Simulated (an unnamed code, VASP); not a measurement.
## Cross-check of ZrSeS (1T-ZrSSe bilayer, like faces together) between VASP and the unnamed code

Wanted: the spread between two codes on one cell, functional and k mesh. Of the first pair: The structure shown is the start of the unnamed-code relaxation below; VASP solves that cell, so the two are compared at the walk's first step.

Program: the unnamed code. Level of theory: plane waves, with VASP 6.6.1 beside it; PBE with D3(BJ). Results are calculated unless marked as measured.

## 1. The starting structure

The cell holds 6 atoms: 2 Se, 2 Zr and 2 S. Cell: a = 3.740 Å, b = 3.740 Å, c = 50.205 Å, α = 90.0°, β = 90.0°, γ = 120.0°. Vacuum lies along c.

## 2. The unnamed code: relaxation, PBE with D3(BJ)

The unnamed code runs on its default PAW (the set named soft_2) files.

The two programs are compared at the cell with which this relaxation starts, whose forces are those of its first step.

input.yaml reads:

```yaml
crystal:
  lattice:
    - [3.74, 0.0, 0.0]
    - [-1.87, 3.2389350102, 0.0]
    - [0.0, 0.0, 50.2045155578]
  atoms:
    - { symbol: Se, position: [0.6666666667, 0.3333333333, 0.4043460986] }
    - { symbol: Zr, position: [0.0, 0.0, 0.4396951246] }
    - { symbol: S, position: [0.3333333333, 0.6666666667, 0.4701222095] }
    - { symbol: Se, position: [0.0, 0.0, 0.5956539014] }
    - { symbol: Zr, position: [0.3333333333, 0.6666666667, 0.5603048754] }
    - { symbol: S, position: [0.6666666667, 0.3333333333, 0.5298777905] }
  periodic: [true, true, false]
kpoints:
  mp_grid: { grid: [12, 12, 1] }
hamiltonian:
  xc: pbe
  dispersion: d3bj
scf:
  occupations: { method: fermi_dirac, width: 0.05 }
  convergence: { dr2_threshold: 1.0e-09 }
relax:
  f_tol: 0.004
  max_steps: 90
  cell: {}
output:
  write_potential: true
  write_density: true
  volumetric_format: npy
```

Launch:

```sh
dft run input.yaml --threads 4 --pin off --max-ram 6144MiB --backend cpu --events-out ev --progress --plain --runs-dir out
```

Numbers of over 12 decimals in the logs are rounded to 6 here.

The log of the run:

```text
Warning: relax.cell: scf.convergence.dr2_threshold = 1e-9 eV is looser than the 1.56112982228e-10 eV advised for a relaxation that steers and ends on the stress (1e-10 eV for each atom of the cell: 6, times the square of relax.cell.stress_2d_tol = 0.05 N/m over 19.6 Å (the atoms' height at the walk's start and 5 Å past either face), 2.550e-2 GPa, over a crystal's default 0.05). What an SCF threshold leaves in a stress goes as its square root, and in the free energy as the threshold itself, and one threshold admits the most on a small cell: [figures from the program's tests cut] Set scf.convergence.dr2_threshold to 1.56112982228e-10 eV or tighter. [rest of the remark cut]
Engine: dft, x86_64-unknown-linux-gnu
Pseudopotentials: kind: paw
Pseudopotential: Se, paw, valence charge 16, recommended cutoff 420 eV (normal), Se.paw
Pseudopotential: Zr, paw, valence charge 12, recommended cutoff 420 eV (normal), Zr.paw
Pseudopotential: S, paw, valence charge 6, recommended cutoff 420 eV (normal), S.paw
Functional definition: PBE
  parameter kappa = 0.804
  parameter beta = 0.066725
  exchange = pbe_x(kappa = kappa, mu = beta*pi^2/3)
  correlation = pbe_c(beta = beta)
Crystal: 6 atoms, lattice volume = 608.158 Å³
Basis set: ecut = 420 eV, 11939 PW (Γ), exchange–correlation on 50×50×720 points (8 copies of the dense FFT grid, shifted against one another)
Bands: 41, of which v1, the nominal top of the filled ones, is band 34 counted from 1 (33 counted from 0)
Symmetry: 6 space group operations
Space group: P3m1 (ITA 156), of the structure as read, at distance tolerance 8.5e-5 Å
k-points: 19 of 144 (time reversal used)
Non-local potential: Se, projectors of the file, l = 0: 2, l = 1: 2, l = 2: 3, l = 3: 1
Non-local potential: Zr, projectors of the file, l = 0: 3, l = 1: 2, l = 2: 2, l = 3: 2
Non-local potential: S, projectors of the file, l = 0: 2, l = 1: 2, l = 2: 2
PAW form: soft (Blöchl's): semilocal exchange-correlation on the pseudo side does not see the compensation charge
PAW one-centre angular grid: Se, 590 points (default); XC on 64 Gauss nodes
PAW one-centre angular grid: Zr, 590 points (default); XC on 64 Gauss nodes
PAW one-centre angular grid: S, 110 points (default); XC on 64 Gauss nodes
Initial density: superposition of atomic densities (neutral atoms: chi_scale 0, normalization atom), corrected by the library's trained network
Initial wavefunctions: pseudopotential atomic-orbital guess
Functional: x = pbe(κ = 0.804, μ = 0.219515), c = pbe(β = 0.066725)
SCF iter   1: F=—  HF=-21120.089310 eV  |F-HF|=—  |Δ(HF+E_count)|=         —  Δρ=1.13e-3  dr2=9.99e-2  ethr=1.77e-3  ⟨swp⟩=11.8  Hψ=4153  notcnv=0  defer=4
preconditioner: auto → LDOS  [insulator: Δε(μ)=0.353 eV  Ē_g=6.973 eV  σ=0.050 eV  W_gap=0.93  n_scr=30 (ndim 8)  ℏωp=8.5 eV  f_vac=0.735  D(μ)=0.07/eV (n_scr^D=2)  ε∞_Penn≈2.5  β→1.0]
SCF iter   2: F=—  HF=-21120.198591 eV  |F-HF|=—  |Δ(HF+E_count)|=   1.09e-1  Δρ=4.06e-3  dr2=1.29e0  ethr=1.47e-4  ⟨swp⟩=4.2  Hψ=1826  notcnv=0  defer=16
SCF iter   3: F=—  HF=-21120.082172 eV  |F-HF|=—  |Δ(HF+E_count)|=   1.16e-1  Δρ=6.67e-4  dr2=1.15e-2  ethr=1.47e-4  ⟨swp⟩=3.5  Hψ=1371  notcnv=0  defer=16
SCF iter   4: F=—  HF=-21120.080400 eV  |F-HF|=—  |Δ(HF+E_count)|=   1.77e-3  Δρ=2.14e-4  dr2=1.09e-3  ethr=1.69e-5  ⟨swp⟩=2.9  Hψ=1380  notcnv=0  defer=16
SCF iter   5: F=—  HF=-21120.080454 eV  |F-HF|=—  |Δ(HF+E_count)|=   5.41e-5  Δρ=5.55e-5  dr2=2.71e-5  ethr=1.61e-6  ⟨swp⟩=2.9  Hψ=1163  notcnv=0  defer=16
SCF iter   6: F=—  HF=-21120.080465 eV  |F-HF|=—  |Δ(HF+E_count)|=   1.11e-5  Δρ=2.26e-5  dr2=7.47e-6  ethr=3.99e-8  ⟨swp⟩=3.1  Hψ=1482  notcnv=0  defer=16
SCF iter   7: F=—  HF=-21120.080472 eV  |F-HF|=—  |Δ(HF+E_count)|=   6.59e-6  Δρ=1.50e-5  dr2=1.03e-5  ethr=1.10e-8  ⟨swp⟩=2.9  Hψ=1289  notcnv=0  defer=16
SCF iter   8: F=—  HF=-21120.080469 eV  |F-HF|=—  |Δ(HF+E_count)|=   2.81e-6  Δρ=3.48e-6  dr2=1.99e-7  ethr=1.10e-8  ⟨swp⟩=2.4  Hψ=998  notcnv=0  defer=16
SCF iter   9: F=—  HF=-21120.080521 eV  |F-HF|=—  |Δ(HF+E_count)|=   5.21e-5  Δρ=1.28e-6  dr2=4.09e-8  ethr=2.92e-10  ⟨swp⟩=3.1  Hψ=1465  notcnv=0  defer=16
SCF iter  10: F=—  HF=-21120.080521 eV  |F-HF|=—  |Δ(HF+E_count)|=   2.77e-8  Δρ=5.19e-7  dr2=3.93e-9  ethr=6.02e-11  ⟨swp⟩=2.9  Hψ=1294  notcnv=0  defer=16
SCF iter  11: F=—  HF=-21120.080521 eV  |F-HF|=—  |Δ(HF+E_count)|=  3.64e-11  Δρ=1.73e-7  dr2=2.35e-9  ethr=1.47e-12  ⟨swp⟩=11.3  Hψ=5714  notcnv=0
[...]
SCF iter  10: F=-21120.530487 eV  HF=-21120.530487 eV  |F-HF|=1.93e-10  |Δ(HF+E_count)|=   2.26e-9  Δρ=1.17e-7  dr2=2.72e-10  ethr=1.47e-12  ⟨swp⟩=10.9  Hψ=5284  notcnv=0
SCF 6 converged in 10 iterations: F = -21120.530487 eV  dr2 = 2.72e-10
relax step   6: F+E_penalty+E_count = -21120.53048704 eV  Δ(F+E_penalty+E_count) = -1.237e-4 eV  max|allowed force component| = 2.032e-3 eV/Å  Δτ_max = 0.0083 Å  P = +0.002 N/m  Ω = 594.066 Å³  energy of the carried Pulay correction = +2.861e-4 eV  fix = [c, alpha, beta]  reactions: c +0.000 N/m  (10 SCF iters, accepted)
Initial wavefunctions: pseudopotential atomic-orbital guess (no wavefunctions were taken with the density)
iter 1 solved again at ethr=7.53e-8 eV; its pass at ethr=3.10e-3 eV (dr2=5.12e-5 eV) is discarded
SCF iter   1: F=—  HF=-21120.530159 eV  |F-HF|=—  |Δ(HF+E_count)|=         —  Δρ=1.02e-5  dr2=7.79e-8  ethr=7.53e-8  ⟨swp⟩=5.6  Hψ=7891  notcnv=0
preconditioner: auto → Resta (q_TF=auto, 1.901 Å⁻¹)  ε∞=2.4  [insulator: Δε(μ)=0.563 eV  Ē_g=7.387 eV  σ=0.050 eV  W_gap=0.99  n_scr=30 (ndim 8)  ℏωp=8.6 eV  f_vac=0.746  D(μ)=0.01/eV (n_scr^D=0)  ε∞_Penn≈2.4  vacuum switching on, ρ_ref=4.0e-3 e/Å³]
SCF iter   2: F=—  HF=-21120.530157 eV  |F-HF|=—  |Δ(HF+E_count)|=   1.37e-6  Δρ=5.23e-6  dr2=4.01e-8  ethr=1.15e-10  ⟨swp⟩=4.3  Hψ=2208  notcnv=0
SCF iter   3: F=—  HF=-21120.530157 eV  |F-HF|=—  |Δ(HF+E_count)|=   5.27e-8  Δρ=2.38e-6  dr2=7.15e-8  ethr=5.90e-11  ⟨swp⟩=3.4  Hψ=1477  notcnv=0
SCF iter   4: F=—  HF=-21120.530157 eV  |F-HF|=—  |Δ(HF+E_count)|=  6.51e-10  Δρ=9.63e-7  dr2=2.12e-9  ethr=5.90e-11  ⟨swp⟩=2.3  Hψ=1004  notcnv=0
SCF iter   5: F=-21120.530157 eV  HF=-21120.530157 eV  |F-HF|=1.46e-10  |Δ(HF+E_count)|=   2.13e-9  Δρ=2.40e-7  dr2=3.80e-10  ethr=1.47e-12  ⟨swp⟩=16.6  Hψ=6273  notcnv=0
SCF 7 converged in 5 iterations: F = -21120.530157 eV  dr2 = 3.80e-10
relax step   7: F+E_penalty+E_count = -21120.53015736 eV  Δ(F+E_penalty+E_count) = +3.297e-4 eV  max|allowed force component| = 2.040e-3 eV/Å  Δτ_max = 0.0000 Å  P = +0.003 N/m  Ω = 594.066 Å³  fix = [c, alpha, beta]  reactions: c +0.000 N/m  stress off target by 3.46e-3 N/m on what of the cell is left free  SCF on the basis re-selected at this cell (its energy is not comparable with the rows above)  (5 SCF iters)
basis re-selected at this cell: Δ(F+E_penalty+E_count) = +3.297e-4 eV, ΔP = +0.002 N/m vs the last step (what re-selecting the basis moved, of the pressure what is left beyond the Pulay correction that the steps carried, after the strain that the cell walked since its last selection, with what the two solves' SCF thresholds leave and, on support functions, any second-order correction that the steps lacked; it is no m [...]
WARN: The output density's exchange-correlation potential varies sharply where the density is thin. Do not read a vacuum level from v_tot or v_xc, or from such a field of the output density. On a cell that repeats whose density bears no net charge and no dipole along the vacuum's axis use v_es (v_loc + v_h of the components); under efield.dipole_correction with no amplitude use v_es + v_field, which holds any externa [...]
SCF converged after 5 iterations
Free energy (F): -21120.530157 eV
Harris-Foulkes:  -21120.530157 eV  (|F-HF|=1.46e-10)
Internal energy: -21120.529995 eV  (E = F + TS)
E sigma→0 (E₀):  -21120.530076 eV
Entropy (-TS):   -0.000162 eV (-0.027 meV/atom)
Fermi energy:    -5.518885 eV
--- Per-component energies (eV) ---
  E_band       = -2008.245023
  E_kinetic    = 1117.844872
  E_local      = -305288.762909  (includes V_loc(G=0)·N_el)
  E_nonlocal   = -979.300846
  E_hartree    = 151813.795497
  E_xc         = -728.341002
  E_vxc        = -755.962925  (∫ρ·V_xc dr)
  E_paw        = -10929.199904  (= ΣΔE_a)
  E_vpaw       = 270.345344  (= ΣTr[D̂ρ^β])
  E_aug_tail   = -0.001136  (compensation charges beyond the density's cutoff)
  E_ewald      = 143875.316234
  E_disp       = -1.880802  (pairwise vdW)
  E_smearing   = -0.000162  (= −TS)
  E_closure    = -0.000000  (closes the sum)
  Σ components = -21120.530157   (vs F -21120.530157, Δ=0.00e0)
--- Forces (eV/Å), atoms counted from 1 ---
  atom   1  Se     0.00000000     0.00000000    -0.00051764
  atom   2  Zr    -0.00000000    -0.00000000     0.00203967
  atom   3  S      0.00000000    -0.00000000     0.00118934
  atom   4  Se    -0.00000000     0.00000000     0.00043794
  atom   5  Zr     0.00000000    -0.00000000    -0.00156797
  atom   6  S      0.00000000    -0.00000000    -0.00158299
  max |Σ_I F_I| component: 1.65e-6 eV/Å
--- 2D stress c σ (N/m, compression-positive) ---
        0.003462       0.000000       0.000000
       -0.000000       0.003462       0.000000
        0.000000       0.000000       0.000000
  P = ½ c Tr σ = 0.0035 N/m
--- Band table (eV; the first three rows and the last of 19) ---
  k-point 0: bands = [... 30 lower, -5.8425, -5.8425, -5.7718, -5.7718, -4.5715, -4.5715, -4.5515, -4.5515, ... 3 higher]
  k-point 1: bands = [... 30 lower, -6.3259, -6.2700, -6.0855, -6.0083, -4.5074, -4.4663, -4.3018, -4.2663, ... 3 higher]
  k-point 2: bands = [... 30 lower, -6.7535, -6.4722, -6.3976, -6.3637, -4.6124, -4.5634, -3.8197, -3.7829, ... 3 higher]
  k-point 18: bands = [... 30 lower, -7.8703, -7.8485, -7.7946, -7.6191, -3.7935, -3.7845, -3.3227, -3.3210, ... 3 higher]
  the weakly bound empty levels are not read free of the cell's end (no_gap_told)
--- Relaxed structure (6 steps of the walk, 5 accepted, 1 SCFs on fresh bases) ---
  F+E_penalty+E_count = -21120.53015736 eV   max|allowed force component| = 2.040e-3 eV/Å   (the final SCF, on the basis selected at the relaxed cell)
  cell:  # Å, volume = 594.0665 Å³
    - [3.696416, 0.0, 0]
    - [-1.848208, 3.201190, 0]
    - [0, 0, 50.2045155578]
  atoms:
    - { symbol: Se, position: [0.666667, 0.333333, 0.410393] }
    - { symbol: Zr, position: [7.125740147485682e-18, 2.0359257564244765e-18, 0.443244] }
    - { symbol: S, position: [0.333333, 0.666667, 0.471105] }
    - { symbol: Se, position: [-1.2161274594263781e-17, -3.4746498840753626e-18, 0.589597] }
    - { symbol: Zr, position: [0.333333, 0.666667, 0.556747] }
    - { symbol: S, position: [0.666667, 0.333333, 0.528914] }
```

It took 55 s on 4 threads of Intel Xeon 6975P-C (Granite Rapids), shared host; peak memory 1.3 GiB.

(Part 1 of 2 ends here.)

[Lines on the potential files, build, host, timing and source positions are cut from VASP's logs without a mark.]

[Logs are printed without paths, hosts, clocks, repeated set-up lines and the standing remarks that a program may print on its own settings, such as how far it seeks lower states.]

[Hosts, paths, dates, database ids (printed as entryN), source tags and the programs' standing remarks are cut or masked in the printed files.]

[VASP runs that did not converge can be left out without a line of their own.]
